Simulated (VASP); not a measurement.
# Sr2TeS (R-3m) in VASP: single point with PBEsol

Aim: the single point of Sr2TeS with PBEsol.

Program: VASP 6.6.1. These are calculated values, not measurements. Logs are shortened: lines on timing, memory, paths and dates and some standing lists are left out, and cuts for length are marked.

**1. Starting point**

It takes space group R-3m (No. 166, trigonal). Conventional cell: a = 4.431 Å, b = 4.431 Å, c = 21.916 Å, α = 90.00°, β = 90.00°, γ = 120.00°. Around Sr (site symmetry 3m) lie 3 S at 3.05 Å and 3 Te at 3.25 Å. Te (site symmetry -3m) is surrounded by 6 Sr at 3.25 Å. S (site symmetry -3m) has 6 Sr at 3.05 Å as nearest neighbours.

The cell was built by a generator and needn't be a form met in nature.

**2. Single point, PBEsol**

File INCAR:

```
SYSTEM = Sr2TeS
  PREC = Accurate
  ENCUT = 520
  EDIFF = 1E-6
  ISMEAR = 0
  SIGMA = 0.01
  LREAL = .FALSE.
  LASPH = .TRUE.
  NELM = 60
  ALGO = Normal
  ISIF = 2
  LWAVE = .FALSE.
  LCHARG = .FALSE.
  GGA = PS
  NBANDS = 24
```

File KPOINTS:

```
regular mesh
0
G
  6 6 6
  0 0 0
```

File POSCAR:

```
Sr2TeS
1.0
    2.2153368464      1.2790253246      7.3054664083
   -2.2153368464      1.2790253246      7.3054664083
    0.0000000000     -2.5580506493      7.3054664083
Sr Te S
2 1 1
Direct
    0.2420545281      0.2420545281      0.2420545281
    0.7579454719      0.7579454719      0.7579454719
    0.0000000000      0.0000000000      0.0000000000
    0.5000000000      0.5000000000      0.5000000000
```

Potentials or basis: VASP PAW PBE potentials, release 64 (Sr_sv, Te, S).

Launch:

```sh
$ cat potpaw_PBE.64/Sr_sv/POTCAR potpaw_PBE.64/Te/POTCAR potpaw_PBE.64/S/POTCAR > POTCAR
$ mpirun -np 1 vasp_std > vasp.out
```

OUTCAR:

```text
SYSTEM = Sr2TeS
   PREC = Accurate
   ENCUT = 520
   EDIFF = 1E-6
   ISMEAR = 0
   LREAL = .FALSE.
   LASPH = .TRUE.
   NELM = 60
   ISIF = 2
   GGA = PS

 ion  position               nearest neighbor table
   1  0.242  0.242  0.242-   4 3.05   4 3.05   4 3.05   3 3.25   3 3.25   3 3.25   2 4.18   2 4.18
                             2 4.18   2 4.75   2 4.75   2 4.75
   2  0.758  0.758  0.758-   4 3.05   4 3.05   4 3.05   3 3.25   3 3.25   3 3.25   1 4.18   1 4.18
                             1 4.18   1 4.75   1 4.75   1 4.75
   3  0.000  0.000  0.000-   2 3.25   2 3.25   1 3.25   1 3.25   2 3.25   1 3.25
   4  0.500  0.500  0.500-   1 3.05   1 3.05   2 3.05   2 3.05   1 3.05   2 3.05

  LATTYP: Found a trigonal (rhomboedric) cell.
 ALAT       =     7.7403787095
 COS(alpha) =     0.8361731360

  Lattice vectors:

 A1 = (   2.2153368464,   1.2790253246,   7.3054664083)
 A2 = (  -2.2153368464,   1.2790253246,   7.3054664083)
 A3 = (   0.0000000000,  -2.5580506493,   7.3054664083)

Analysis of symmetry for initial positions (statically):
=====================================================================
 Subroutine PRICEL returns:
 Original cell was already a primitive cell.

 Routine SETGRP: Setting up the symmetry group for a
 trigonal (rhombohedral) supercell.

 Subroutine GETGRP returns: Found 12 space group operations
 (whereof 12 operations were pure point group operations)
 out of a pool of 12 trial point group operations.

The static configuration has the point symmetry D_3d.

Analysis of symmetry for dynamics (positions and initial velocities):
=====================================================================
 Subroutine PRICEL returns:
 Original cell was already a primitive cell.

 Routine SETGRP: Setting up the symmetry group for a
 trigonal (rhombohedral) supercell.

 Subroutine GETGRP returns: Found 12 space group operations
 (whereof 12 operations were pure point group operations)
 out of a pool of 12 trial point group operations.

The dynamic configuration has the point symmetry D_3d.

 Subroutine INISYM returns: Found 12 space group operations
 (whereof 12 operations are pure point group operations),
 and found     1 'primitive' translations

----------------------------------------------------------------------------------------

                                     Primitive cell

  volume of cell :     124.1990

  direct lattice vectors                    reciprocal lattice vectors
     2.215336846  1.279025325  7.305466408     0.225699311  0.130307558  0.045627933
    -2.215336846  1.279025325  7.305466408    -0.225699311  0.130307558  0.045627933
     0.000000000 -2.558050649  7.305466408     0.000000000 -0.260615116  0.045627933

  length of vectors
     7.740378710  7.740378710  7.740378710     0.264579188  0.264579188  0.264579188

  position of ions in fractional coordinates (direct lattice)
     0.242054528  0.242054528  0.242054528
     0.757945472  0.757945472  0.757945472
     0.000000000  0.000000000  0.000000000
     0.500000000  0.500000000  0.500000000

  ion indices of the primitive-cell ions
   primitive index   ion index
                 1           1
                 2           2
                 3           3
                 4           4

----------------------------------------------------------------------------------------

 KPOINTS: regular mesh

Automatic generation of k-mesh.
 Grid dimensions read from file:
 generate k-points for:    6    6    6

 Generating k-lattice:

  Cartesian coordinates                     Fractional coordinates (reciprocal lattice)
     0.037616552  0.021717926  0.007604656     0.166666667 -0.000000000  0.000000000
    -0.037616552  0.021717926  0.007604656    -0.000000000  0.166666667  0.000000000
     0.000000000 -0.043435853  0.007604656     0.000000000  0.000000000  0.166666667

  Length of vectors
     0.044096531  0.044096531  0.044096531

  Shift w.r.t. Gamma in fractional coordinates (k-lattice)
     0.000000000  0.000000000  0.000000000

 Subroutine IBZKPT returns following result:
 ===========================================

 Found     32 irreducible k-points:

 Following reciprocal coordinates:
            Coordinates               Weight
  0.000000  0.000000  0.000000      1.000000
  0.166667 -0.000000  0.000000      6.000000
  0.333333 -0.000000 -0.000000      6.000000
  0.500000 -0.000000 -0.000000      3.000000
  0.166667  0.166667 -0.000000      6.000000
  0.333333  0.166667 -0.000000     12.000000
[... 16 lines left out ...]
  0.500000  0.500000  0.166667      6.000000
 -0.333333  0.500000  0.166667     12.000000
 [... further k-points ...]
   k-points           NKPTS =     32   k-points in BZ     NKDIM =     32   number of bands    NBANDS=     24
   number of dos      NEDOS =    301   number of ions     NIONS =      4
   total plane-waves  NPLWV = 216000
   dimension x,y,z NGX =    60 NGY =   60 NGZ =   60
   dimension x,y,z NGXF=   120 NGYF=  120 NGZF=  120
   ions per type =               2   1   1
   NGX,Y,Z   is equivalent  to a cutoff of  12.89, 12.89, 12.89 a.u.
   NGXF,Y,Z  is equivalent  to a cutoff of  25.77, 25.77, 25.77 a.u.
 SYSTEM =  Sr2TeS
   PREC   = accura    normal or accurate (medium, high low for compatibility)
   ISTART =      0    job   : 0-new  1-cont  2-samecut
   ICHARG =      2    charge: 1-file 2-atom 10-const
   ISPIN  =      1    spin polarized calculation?
   LNONCOLLINEAR =      F non collinear calculations
   LSORBIT =      F    spin-orbit coupling
   LASPH  =      T    aspherical Exc in radial PAW
   ENCUT  =  520.0 eV  38.22 Ry    6.18 a.u.  14.39 14.39 14.39*2*pi/ulx,y,z
   NELM   =     60;   NELMIN=  2; NELMDL= -5     # of ELM steps
   EDIFF  = 0.1E-05   stopping-criterion for ELM
   LREAL  =      F    real-space projection
   EDIFFG = 0.1E-04   stopping-criterion for IOM
   NSW    =      0    number of steps for IOM
   IBRION =     -1    ionic relax: 0-MD 1-quasi-New 2-CG
   NFREE  =      0    steps in history (QN), initial steepest desc. (CG)
   ISIF   =      2    stress and relaxation
   ISYM   =      2    0-nonsym 1-usesym 2-fastsym
   POTIM  = 0.5000    time-step for ionic-motion
   TEBEG  =    0.0;   TEEND  =   0.0 temperature during run
   PSTRESS=    0.0 pullay stress
   NELECT =      32.0000    total number of electrons
   NUPDOWN=      -1.0000    fix difference up-down
   EMIN   =  10.00;   EMAX   =-10.00  energy-range for DOS
   EFERMI =   0.00;   METHOD = LEGACY
   ISMEAR =     0;   SIGMA  =   0.01  broadening in eV -4-tet -1-fermi 0-gaus
   EFERMI_NEDOS =   21; number of points for ismear=-14 and -15
   IALGO  =     38    algorithm
   IMIX   =      4    mixing-type and parameters
     AMIX     =   0.40;   BMIX     =  1.00
     AMIX_MAG =   1.60;   BMIX_MAG =  1.00
  volume/ion in A,a.u.               =      31.05       209.53
  Fermi-wavevector in a.u.,A,eV,Ry     =   1.041723  1.968570 14.764854  1.085186
  Thomas-Fermi vector in A             =   2.176356
   LORBIT       =      0    0 simple, 1 ext, 2 COOP (PROOUT), +10 PAW based schemes
   GGA     = PS    functional components
   LHFCALC =     F    Hartree Fock is set to
   AEXX    =    0.0000 exact exchange contribution
   IVDW    =     0    specifies the selected vdW correction
   LEPSILON=     F    determine dielectric tensor
   LRPA    =     F    only Hartree local field effects (RPA)
 non-spin polarized calculation
 Gauss-broadening in eV      SIGMA  =   0.01
  energy-cutoff  :      520.00
  volume of cell :      124.20
 maximum number of plane-waves:      3363
 NGX is ok and might be reduce to    60
   NGX = 29   NGY = 29   NGZ = 29

 number of electron      32.0000000 magnetization

 Free energy of the ion-electron system (eV)
  ---------------------------------------------------
  ext. energy  EPLUGINS =         0.00000000
  ---------------------------------------------------
  free energy    TOTEN  =       -19.26912973 eV

  energy without entropy =      -19.26912973  energy(sigma->0) =      -19.26912973

 E-fermi :   3.0844     XC(G=0):  -9.0199

 val. band max:        2.9493352792   @ k =   0.0000   0.0000   0.0000
 cond. band min:       4.4069158361   @ k =   0.5000   0.5000  -0.0000
 fundamental gap:      1.4575805570
 Fermi energy:         3.0844263356

 k-point     1 :       0.0000    0.0000    0.0000
  band No.  band energies     occupation
      1     -31.4370      2.00000
      2     -31.4233      2.00000
      3     -13.7187      2.00000
      4     -13.4554      2.00000
      5     -13.4554      2.00000
      6     -13.4413      2.00000
[... 16 lines left out ...]
     23       7.3183      0.00000
     24       8.0765      0.00000

 k-point     2 :       0.1667   -0.0000    0.0000
  band No.  band energies     occupation
      1     -31.4343      2.00000
      2     -31.4224      2.00000
      3     -13.6872      2.00000
      4     -13.5013      2.00000
      5     -13.4866      2.00000
      6     -13.4662      2.00000
[... 16 lines left out ...]
     23       7.7692      0.00000
     24       8.2896      0.00000

 k-point     3 :       0.3333   -0.0000   -0.0000
  band No.  band energies     occupation
      1     -31.4283      2.00000
      2     -31.4211      2.00000
      3     -13.6460      2.00000
      4     -13.5731      2.00000
      5     -13.5591      2.00000
      6     -13.4865      2.00000
[... 16 lines left out ...]
     23       8.2434      0.00000
     24       8.9223      0.00000

 k-point     4 :       0.5000   -0.0000   -0.0000
  band No.  band energies     occupation
      1     -31.4243      2.00000
      2     -31.4215      2.00000
      3     -13.6711      2.00000
      4     -13.6070      2.00000
      5     -13.5281      2.00000
      6     -13.4963      2.00000
[... 16 lines left out ...]
     23       8.8666      0.00000
     24       9.0026      0.00000

 k-point     5 :       0.1667    0.1667   -0.0000
  band No.  band energies     occupation
      1     -31.4342      2.00000
      2     -31.4225      2.00000
      3     -13.6836      2.00000
      4     -13.5135      2.00000
      5     -13.4792      2.00000
      6     -13.4697      2.00000
[... 16 lines left out ...]
     23       7.8466      0.00000
     24       8.2828      0.00000

 k-point     6 :       0.3333    0.1667   -0.0000
  band No.  band energies     occupation
      1     -31.4298      2.00000
      2     -31.4214      2.00000
      3     -13.6455      2.00000
      4     -13.5703      2.00000
      5     -13.5341      2.00000
      6     -13.4841      2.00000
[... 16 lines left out ...]
     23       8.0878      0.00000
     24       8.6663      0.00000
[... 379 lines left out ...]
 k-point    21 :      -0.3333    0.3333    0.1667
  band No.  band energies     occupation
      1     -31.4243      2.00000
      2     -31.4214      2.00000
      3     -13.6662      2.00000
      4     -13.6091      2.00000
      5     -13.5314      2.00000
      6     -13.5033      2.00000
[... 16 lines left out ...]
     23       8.9075      0.00000
     24       9.0641      0.00000

 k-point    22 :      -0.1667    0.3333    0.1667
  band No.  band energies     occupation
      1     -31.4251      2.00000
      2     -31.4206      2.00000
      3     -13.6662      2.00000
      4     -13.5943      2.00000
      5     -13.5400      2.00000
      6     -13.5193      2.00000
[... 16 lines left out ...]
     23       8.6785      0.00000
     24       8.9528      0.00000

 k-point    23 :       0.5000    0.5000    0.1667
  band No.  band energies     occupation
      1     -31.4277      2.00000
      2     -31.4217      2.00000
      3     -13.6691      2.00000
      4     -13.6072      2.00000
      5     -13.5012      2.00000
      6     -13.4983      2.00000
[... 16 lines left out ...]
     23       8.5262      0.00000
     24       8.9360      0.00000

 k-point    24 :      -0.3333    0.5000    0.1667
  band No.  band energies     occupation
      1     -31.4246      2.00000
      2     -31.4212      2.00000
      3     -13.6784      2.00000
      4     -13.6107      2.00000
      5     -13.5341      2.00000
      6     -13.4954      2.00000
[... 16 lines left out ...]
     23       8.8548      0.00000
     24       8.9200      0.00000

 [... further k-points ...]
[... 5 lines left out ...]
  --------------------------------------------------------------------------------------
  -------------------------------------------------------------------------------------
  Total        0.1081302      0.1081302      0.1345968      0.0000000     -0.0000000      0.0000000
  in kB        1.3948886      1.3948886      1.7363095      0.0000000     -0.0000000      0.0000000
  external PRESSURE =       1.5086956 kB  Pullay stress =       0.0000000 kB

 VOLUME and BASIS-vectors are now :
 -----------------------------------------------------------------------------
  energy-cutoff  :      520.00
  volume of cell :      124.20
      direct lattice vectors                 reciprocal lattice vectors
     2.215336846  1.279025325  7.305466408     0.225699311  0.130307558  0.045627933
    -2.215336846  1.279025325  7.305466408    -0.225699311  0.130307558  0.045627933
     0.000000000 -2.558050649  7.305466408     0.000000000 -0.260615116  0.045627933

 POSITION                                       TOTAL-FORCE (eV/Angst)
 -----------------------------------------------------------------------------------
      0.00000     -0.00000      5.30496         0.000000      0.000000     -0.010429
      0.00000     -0.00000     16.61144         0.000000     -0.000000      0.010429
      0.00000      0.00000      0.00000         0.000000      0.000000     -0.000000
      0.00000     -0.00000     10.95820         0.000000      0.000000     -0.000000
 -----------------------------------------------------------------------------------
    total drift:                               -0.000000     -0.000000      0.000000

  FREE ENERGIE OF THE ION-ELECTRON SYSTEM (eV)
  ---------------------------------------------------
  free  energy   TOTEN  =       -19.2691297280 eV

  energy  without entropy=      -19.2691297280  energy(sigma->0) =      -19.26912973
```

Run time: 2.4 min. Hardware: 1 thread of Intel Xeon 6975P-C (Granite Rapids), shared host; peak memory 0.5 GiB.

What came out:

| Item | Value |
| --- | --- |
| Free energy | -19.2691 eV |
| Pressure | 0.2 GPa |
| Largest force | 0.010 eV/Å |
| Band gap on the k mesh | 1.46 eV, indirect (least direct gap 2.12 eV) |

Forces in eV/Å, atoms in the order of the input:
```
Sr   0.000  0.000 -0.010
Sr   0.000  0.000  0.010
Te   0.000  0.000  0.000
S    0.000  0.000  0.000
```

Caveat: the PAW data sets were made with another functional, which shifts forces and pressure a little; spin-orbit coupling is left out, which moves the levels of the heavy elements.
